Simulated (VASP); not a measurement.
Computed with PBE GGA, VASP's PBE PAW potentials (set 64) (plane waves; VASP).

VASP input:

**KPOINTS**
```
Automatic mesh
0
Gamma
10 10 6
0 0 0
```

File POSCAR:
```
Er
5.5725030
  0.6516287205   0.0000000000   0.0000000000
 -0.3258144500   0.5643270179   0.0000000000
  0.0000000000   0.0000000000   1.0000000000
Er
2
Cartesian
 -0.0000003856   0.3762182000   0.2500000000
  0.3258146562   0.1881088178   0.7500000000
```

INCAR:
```
! general
SYSTEM  = Er
PREC    = Accurate
ENCUT   = 300
LREAL   = .FALSE.
LASPH   = .TRUE.

! electronic loop
EDIFF   = 1E-6
NELM    = 100
ALGO    = Normal
LMAXMIX = 6

! smearing
ISMEAR  = 1
SIGMA   = 0.1

! functional
GGA     = PE

! spin
ISPIN   = 2

! ions
ISIF    = 2

! output
LWAVE   = .FALSE.
LCHARG  = .FALSE.
LORBIT  = 11
```

POTCAR, in this order: Er (PBE.64 set). Program: vasp_std. The INCAR's line for the spin-polarised start is left out here.

The run wrote:

### OSZICAR
```
       N       E                     dE             d eps       ncg     rms          rms(c)
DAV:   1     0.361477709040E+03    0.36148E+03   -0.11636E+04  8393   0.332E+03
DAV:   2     0.701836430108E+02   -0.29129E+03   -0.26925E+03 10963   0.572E+02
DAV:   3     0.494888704657E+01   -0.65235E+02   -0.63244E+02  9459   0.176E+02
DAV:   4    -0.699202640773E+01   -0.11941E+02   -0.11736E+02 12235   0.772E+01
DAV:   5    -0.854664883977E+01   -0.15546E+01   -0.14772E+01 11816   0.311E+01    0.371E+01
DAV:   6    -0.122441237163E+02   -0.36975E+01   -0.76129E+00  8898   0.470E+01    0.387E+01
DAV:   7    -0.169819985616E+02   -0.47379E+01   -0.78607E+01  6686   0.565E+01    0.812E+01
DAV:   8    -0.105445427799E+02    0.64375E+01   -0.41805E+00  7446   0.470E+01    0.371E+01
DAV:   9    -0.968324140960E+01    0.86130E+00   -0.41643E+00  9153   0.363E+01    0.129E+01
DAV:  10    -0.996906187039E+01   -0.28582E+00   -0.24879E+00 11630   0.142E+01    0.875E+00
DAV:  11    -0.100055281793E+02   -0.36466E-01   -0.30700E-01 12806   0.565E+00    0.105E+01
DAV:  12    -0.100429028628E+02   -0.37375E-01   -0.10813E-01 12166   0.304E+00    0.120E+01
DAV:  13    -0.100094321358E+02    0.33471E-01   -0.50938E-02 11726   0.236E+00    0.101E+01
DAV:  14    -0.999594641095E+01    0.13486E-01   -0.91712E-02  8718   0.495E+00    0.448E+00
DAV:  15    -0.997942556322E+01    0.16521E-01   -0.29061E-01 11180   0.290E+00    0.338E+00
DAV:  16    -0.999915565767E+01   -0.19730E-01   -0.23132E-02  9085   0.145E+00    0.337E+00
DAV:  17    -0.997250960508E+01    0.26646E-01   -0.20194E-02  9818   0.267E+00    0.321E+00
DAV:  18    -0.995041463429E+01    0.22095E-01   -0.20118E-01  9696   0.433E+00    0.405E+00
DAV:  19    -0.995502173885E+01   -0.46071E-02   -0.16305E-02 11294   0.193E+00    0.392E+00
DAV:  20    -0.994998089681E+01    0.50408E-02   -0.67023E-03 10534   0.195E+00    0.284E+00
DAV:  21    -0.997177940186E+01   -0.21799E-01   -0.51315E-03  9393   0.112E+00    0.280E+00
DAV:  22    -0.997831847215E+01   -0.65391E-02   -0.78061E-03 10342   0.101E+00    0.281E+00
DAV:  23    -0.997773867026E+01    0.57980E-03   -0.28132E-03 11504   0.524E-01    0.222E+00
DAV:  24    -0.997772776017E+01    0.10910E-04   -0.44523E-03 10198   0.583E-01    0.101E+00
DAV:  25    -0.997779963732E+01   -0.71877E-04   -0.27087E-03 10454   0.686E-01    0.332E-01
DAV:  26    -0.997778670808E+01    0.12929E-04   -0.84953E-04 11424   0.461E-01    0.235E-01
DAV:  27    -0.997786237837E+01   -0.75670E-04   -0.43782E-04 12464   0.365E-01    0.217E-01
DAV:  28    -0.997779999433E+01    0.62384E-04   -0.33052E-04 12600   0.141E-01    0.214E-01
DAV:  29    -0.997788320500E+01   -0.83211E-04   -0.36474E-05 11371   0.106E-01    0.221E-01
DAV:  30    -0.997797715160E+01   -0.93947E-04   -0.58685E-05 10563   0.102E-01    0.268E-01
DAV:  31    -0.997797478878E+01    0.23628E-05   -0.30040E-05 12464   0.601E-02    0.354E-01
DAV:  32    -0.997801249640E+01   -0.37708E-04   -0.12769E-05 11004   0.498E-02    0.308E-01
DAV:  33    -0.997803788717E+01   -0.25391E-04   -0.39886E-05  8804   0.871E-02    0.151E-01
DAV:  34    -0.997815323442E+01   -0.11535E-03   -0.10602E-04  9134   0.247E-01    0.555E-02
DAV:  35    -0.997817160867E+01   -0.18374E-04   -0.51360E-05 11428   0.962E-02    0.337E-02
DAV:  36    -0.997817878667E+01   -0.71780E-05   -0.24221E-05 10966   0.398E-02    0.339E-02
DAV:  37    -0.997818384794E+01   -0.50613E-05   -0.75955E-06  7435   0.402E-02    0.369E-02
DAV:  38    -0.997818345608E+01    0.39186E-06   -0.63536E-06  7701   0.234E-02
   1 F= -.99781835E+01 E0= -.99732453E+01  d E =-.148144E-01  mag=     4.8306
```

OUTCAR:
```
------------------------ aborting loop because EDIFF is reached ----------------------------------------
  FORCE on cell =-STRESS in cart. coord.  units (eV):
  Direction    XX          YY          ZZ          XY          YZ          ZX
  --------------------------------------------------------------------------------------
  Total       -0.1969173     -0.1969173      0.3773033      0.0000000     -0.0000000      0.0000000
  in kB       -4.9580668     -4.9580666      9.4999024      0.0000008     -0.0000000      0.0000000
  external PRESSURE =      -0.1387436 kB  Pullay stress =       0.0000000 kB
  volume of cell :       63.63
      direct lattice vectors                 reciprocal lattice vectors
     3.631203000  0.000000000  0.000000000     0.275390828  0.158997015  0.000000000
    -1.815602000  3.144714000  0.000000000     0.000000000  0.317993942  0.000000000
     0.000000000  0.000000000  5.572503000     0.000000000  0.000000000  0.179452573
 POSITION                                       TOTAL-FORCE (eV/Angst)
 -----------------------------------------------------------------------------------
     -0.00000      2.09648      1.39313        -0.000000      0.000000      0.000000
      1.81560      1.04824      4.17938         0.000000     -0.000000      0.000000
 -----------------------------------------------------------------------------------
    total drift:                               -0.005021      0.002899     -0.001434
  FREE ENERGIE OF THE ION-ELECTRON SYSTEM (eV)
  ---------------------------------------------------
  free  energy   TOTEN  =        -9.9781834561 eV

  energy  without entropy=       -9.9633690418  energy(sigma->0) =       -9.97324532

 total charge

# of ion       s       p       d       f       tot
--------------------------------------------------
    1        2.136   5.739   0.382  11.363  19.620
    2        2.136   5.739   0.382  11.363  19.620
--------------------------------------------------
tot          4.272  11.477   0.765  22.727  39.241

 magnetization (x)

# of ion       s       p       d       f       tot
--------------------------------------------------
    1        0.003  -0.020   0.006   2.431   2.419
    2        0.003  -0.020   0.006   2.431   2.419
--------------------------------------------------
tot          0.005  -0.040   0.011   4.862   4.838
```
(Selected blocks of OUTCAR.)

At this cut-off the stress carries a Pulay error, which pulls relaxed volumes low. The run starts ferromagnetic, with 3 μB on each atom; no other magnetic start is shown. The 4f electrons are in the valence, with no U and no spin–orbit coupling. Plain PBE then leaves partly filled 4f bands at the Fermi level, whereas erbium's 4f shell is localised, so the moment and stress here aren't a guide to the real metal.

The structure comes from a computed database's Er entry; how it stands against other phases isn't given here. The cell was not relaxed at this level.
